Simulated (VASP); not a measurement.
# LuBr3 (P6mm) in VASP: further runs, part 2 of 2

VASP 6.6.1.

## 3. Single point, PBE

The input, INCAR:

```
SYSTEM = LuBr3
ALGO = Normal
EDIFF = 1E-7
ENCUT = 520
GGA = PE
ISIF = 2
ISMEAR = 0
LASPH = .True.
LCHARG = .True.
LELF = .True.
LREAL = .False.
LVHAR = .True.
LWAVE = .False.
NBANDS = 31
NELM = 100
PREC = Accurate
SIGMA = 0.02
```

The input, KPOINTS:

```
k-points
0
Gamma
  6 6 6
  0 0 0
```

The input, POSCAR:

```
LuBr3
1.0
    5.2661752493      0.0000000000      0.0000000000
   -2.6330876246      4.5606415467      0.0000000000
    0.0000000000      0.0000000000      5.4611834771
Lu Br
1 3
Direct
    0.0000000000      0.0000000000      0.8219346588
    0.3333333333      0.6666666667      0.8222153410
    0.6666666667      0.3333333333      0.8222153410
    0.0000000000      0.0000000000      0.3219237392
```

Potentials or basis: VASP PAW PBE potentials, release 64 (Lu, Br).

On the command line:

```sh
cat potpaw_PBE.64/Lu/POTCAR potpaw_PBE.64/Br/POTCAR > POTCAR
mpirun -np 1 vasp_std > vasp.out
```

OUTCAR:

```text
SYSTEM = LuBr3
   EDIFF = 1E-7
   ENCUT = 520
   GGA = PE
   ISIF = 2
   ISMEAR = 0
   LASPH = .True.
   LREAL = .False.
   NELM = 100
   PREC = Accurate

 ion  position               nearest neighbor table
   1  0.000  0.000  0.822-   4 2.73   4 2.73   2 3.04   3 3.04   2 3.04   3 3.04   3 3.04   2 3.04

   2  0.333  0.667  0.822-   1 3.04   1 3.04   1 3.04
   3  0.667  0.333  0.822-   1 3.04   1 3.04   1 3.04
   4  0.000  0.000  0.322-   1 2.73   1 2.73

  LATTYP: Found a hexagonal cell.
 ALAT       =     5.2661752493
 C/A-ratio  =     1.0370303339

  Lattice vectors:

 A1 = (   5.2661752493,   0.0000000000,   0.0000000000)
 A2 = (  -2.6330876246,   4.5606415467,   0.0000000000)
 A3 = (   0.0000000000,   0.0000000000,   5.4611834771)

Analysis of symmetry for initial positions (statically):
=====================================================================
 Subroutine PRICEL returns:
 Original cell was already a primitive cell.

 Routine SETGRP: Setting up the symmetry group for a
 hexagonal supercell.

 Subroutine GETGRP returns: Found 12 space group operations
 (whereof 12 operations were pure point group operations)
 out of a pool of 24 trial point group operations.

The static configuration has the point symmetry C_6v.

Analysis of symmetry for dynamics (positions and initial velocities):
=====================================================================
 Subroutine PRICEL returns:
 Original cell was already a primitive cell.

 Routine SETGRP: Setting up the symmetry group for a
 hexagonal supercell.

 Subroutine GETGRP returns: Found 12 space group operations
 (whereof 12 operations were pure point group operations)
 out of a pool of 24 trial point group operations.

The dynamic configuration has the point symmetry C_6v.

 Subroutine INISYM returns: Found 12 space group operations
 (whereof 12 operations are pure point group operations),
 and found     1 'primitive' translations

----------------------------------------------------------------------------------------

                                     Primitive cell

  volume of cell :     131.1620

  direct lattice vectors                    reciprocal lattice vectors
     5.266175249  0.000000000  0.000000000     0.189891136  0.109633698  0.000000000
    -2.633087625  4.560641547  0.000000000     0.000000000  0.219267397  0.000000000
     0.000000000  0.000000000  5.461183477     0.000000000  0.000000000  0.183110493

  length of vectors
     5.266175249  5.266175249  5.461183477     0.219267397  0.219267397  0.183110493

  position of ions in fractional coordinates (direct lattice)
     0.000000000  0.000000000  0.821934659
     0.333333333  0.666666667  0.822215341
     0.666666667  0.333333333  0.822215341
     0.000000000  0.000000000  0.321923739

  ion indices of the primitive-cell ions
   primitive index   ion index
                 1           1
                 2           2
                 3           3
                 4           4

----------------------------------------------------------------------------------------

 KPOINTS: k-points

Automatic generation of k-mesh.
 Grid dimensions read from file:
 generate k-points for:    6    6    6

 Generating k-lattice:

  Cartesian coordinates                     Fractional coordinates (reciprocal lattice)
     0.031648523  0.018272283  0.000000000     0.166666667 -0.000000000  0.000000000
     0.000000000  0.036544566  0.000000000     0.000000000  0.166666667  0.000000000
     0.000000000  0.000000000  0.030518416     0.000000000  0.000000000  0.166666667

  Length of vectors
     0.036544566  0.036544566  0.030518416

  Shift w.r.t. Gamma in fractional coordinates (k-lattice)
     0.000000000  0.000000000  0.000000000

 Subroutine IBZKPT returns following result:
 ===========================================

 Found     28 irreducible k-points:

 Following reciprocal coordinates:
            Coordinates               Weight
  0.000000  0.000000  0.000000      1.000000
  0.166667  0.000000  0.000000      6.000000
  0.333333  0.000000  0.000000      6.000000
  0.500000 -0.000000  0.000000      3.000000
  0.166667  0.166667  0.000000      6.000000
  0.333333  0.166667  0.000000     12.000000
[... 16 lines left out ...]
  0.166667  0.000000  0.500000      6.000000
  0.333333  0.000000  0.500000      6.000000
 [... further k-points ...]
   k-points           NKPTS =     28   k-points in BZ     NKDIM =     28   number of bands    NBANDS=     31
   number of dos      NEDOS =    301   number of ions     NIONS =      4
   total plane-waves  NPLWV =  67200
   dimension x,y,z NGX =    40 NGY =   40 NGZ =   42
   dimension x,y,z NGXF=    80 NGYF=   80 NGZF=   84
   ions per type =               1   3
   NGX,Y,Z   is equivalent  to a cutoff of  12.63, 12.63, 12.79 a.u.
   NGXF,Y,Z  is equivalent  to a cutoff of  25.25, 25.25, 25.57 a.u.
 SYSTEM =  LuBr3
   PREC   = accura    normal or accurate (medium, high low for compatibility)
   ISTART =      0    job   : 0-new  1-cont  2-samecut
   ICHARG =      2    charge: 1-file 2-atom 10-const
   ISPIN  =      1    spin polarized calculation?
   LNONCOLLINEAR =      F non collinear calculations
   LSORBIT =      F    spin-orbit coupling
   LASPH  =      T    aspherical Exc in radial PAW
   ENCUT  =  520.0 eV  38.22 Ry    6.18 a.u.   9.79  9.79 10.15*2*pi/ulx,y,z
   NELM   =    100;   NELMIN=  2; NELMDL= -5     # of ELM steps
   EDIFF  = 0.1E-06   stopping-criterion for ELM
   LREAL  =      F    real-space projection
   EDIFFG = 0.1E-05   stopping-criterion for IOM
   NSW    =      0    number of steps for IOM
   IBRION =     -1    ionic relax: 0-MD 1-quasi-New 2-CG
   NFREE  =      0    steps in history (QN), initial steepest desc. (CG)
   ISIF   =      2    stress and relaxation
   ISYM   =      2    0-nonsym 1-usesym 2-fastsym
   POTIM  = 0.5000    time-step for ionic-motion
   TEBEG  =    0.0;   TEEND  =   0.0 temperature during run
   PSTRESS=    0.0 pullay stress
   NELECT =      46.0000    total number of electrons
   NUPDOWN=      -1.0000    fix difference up-down
   EMIN   =  10.00;   EMAX   =-10.00  energy-range for DOS
   EFERMI =   0.00;   METHOD = LEGACY
   ISMEAR =     0;   SIGMA  =   0.02  broadening in eV -4-tet -1-fermi 0-gaus
   EFERMI_NEDOS =   21; number of points for ismear=-14 and -15
   IALGO  =     38    algorithm
   IMIX   =      4    mixing-type and parameters
     AMIX     =   0.40;   BMIX     =  1.00
     AMIX_MAG =   1.60;   BMIX_MAG =  1.00
  volume/ion in A,a.u.               =      32.79       221.28
  Fermi-wavevector in a.u.,A,eV,Ry     =   1.154493  2.181676 18.134592  1.332855
  Thomas-Fermi vector in A             =   2.291129
   LORBIT       =      0    0 simple, 1 ext, 2 COOP (PROOUT), +10 PAW based schemes
   GGA     = PE    functional components
   LHFCALC =     F    Hartree Fock is set to
   AEXX    =    0.0000 exact exchange contribution
   IVDW    =     0    specifies the selected vdW correction
   LEPSILON=     F    determine dielectric tensor
   LRPA    =     F    only Hartree local field effects (RPA)
 non-spin polarized calculation
 Gauss-broadening in eV      SIGMA  =   0.02
  energy-cutoff  :      520.00
  volume of cell :      131.16
 maximum number of plane-waves:      3560
 NGX is ok and might be reduce to    40
   NGX = 19   NGY = 19   NGZ = 21

 number of electron      46.0000009 magnetization

 Free energy of the ion-electron system (eV)
  ---------------------------------------------------
  ext. energy  EPLUGINS =         0.00000000
  ---------------------------------------------------
  free energy    TOTEN  =       -15.57635528 eV

  energy without entropy =      -15.57635528  energy(sigma->0) =      -15.57635528

 E-fermi :   0.7927     XC(G=0):  -8.2520

 val. band max:        0.6731700190   @ k =   0.3333   0.3333   0.5000
 cond. band min:       2.9764386541   @ k =   0.5000  -0.0000   0.0000
 fundamental gap:      2.3032686351
 Fermi energy:         0.7926701372

 k-point     1 :       0.0000    0.0000    0.0000
  band No.  band energies     occupation
      1     -56.0299      2.00000
      2     -26.7388      2.00000
      3     -26.6121      2.00000
      4     -26.6121      2.00000
      5     -14.5259      2.00000
      6     -13.9209      2.00000
[... 805 lines left out ...]
     30       7.4634      0.00000
     31       8.0642      0.00000

 [... further k-points ...]

------------------------ aborting loop because EDIFF is reached ----------------------------------------

  FORCE on cell =-STRESS in cart. coord.  units (eV):
  Direction    XX          YY          ZZ          XY          YZ          ZX
  --------------------------------------------------------------------------------------
  -------------------------------------------------------------------------------------
  Total        0.0696855      0.0696855      0.0879004      0.0000000      0.0000000      0.0000000
  in kB        0.8512258      0.8512258      1.0737261      0.0000000      0.0000000      0.0000000
  external PRESSURE =       0.9253926 kB  Pullay stress =       0.0000000 kB

 VOLUME and BASIS-vectors are now :
 -----------------------------------------------------------------------------
  energy-cutoff  :      520.00
  volume of cell :      131.16
      direct lattice vectors                 reciprocal lattice vectors
     5.266175249  0.000000000  0.000000000     0.189891136  0.109633698  0.000000000
    -2.633087625  4.560641547  0.000000000     0.000000000  0.219267397  0.000000000
     0.000000000  0.000000000  5.461183477     0.000000000  0.000000000  0.183110493

 POSITION                                       TOTAL-FORCE (eV/Angst)
 -----------------------------------------------------------------------------------
      0.00000      0.00000      4.48874         0.000000      0.000000      0.000677
     -0.00000      3.04043      4.49027        -0.000000      0.000000     -0.001755
      2.63309      1.52021      4.49027        -0.000000     -0.000000     -0.001755
      0.00000      0.00000      1.75808         0.000000      0.000000      0.002832
 -----------------------------------------------------------------------------------
    total drift:                               -0.000000     -0.000000     -0.000268

  FREE ENERGIE OF THE ION-ELECTRON SYSTEM (eV)
  ---------------------------------------------------
  free  energy   TOTEN  =       -15.5763552768 eV

  energy  without entropy=      -15.5763552768  energy(sigma->0) =      -15.57635528
```

Run time: 78 s. Hardware: 1 thread of Intel Xeon Platinum 8488C (Sapphire Rapids), shared host; peak memory 0.3 GiB.

Results:

```
Free energy            : -15.5764 eV
Pressure               : 0.1 GPa
Band gap on the k mesh : 2.30 eV (least direct gap 2.96 eV)
```

Forces on the atoms (eV/Å):
```
Lu   0.000  0.000  0.001
Br   0.000  0.000 -0.002
Br   0.000  0.000 -0.002
Br   0.000  0.000  0.003
```

Caveat: spin-orbit coupling is left out, which moves the levels of the heavy elements. A k mesh can miss the band edges.
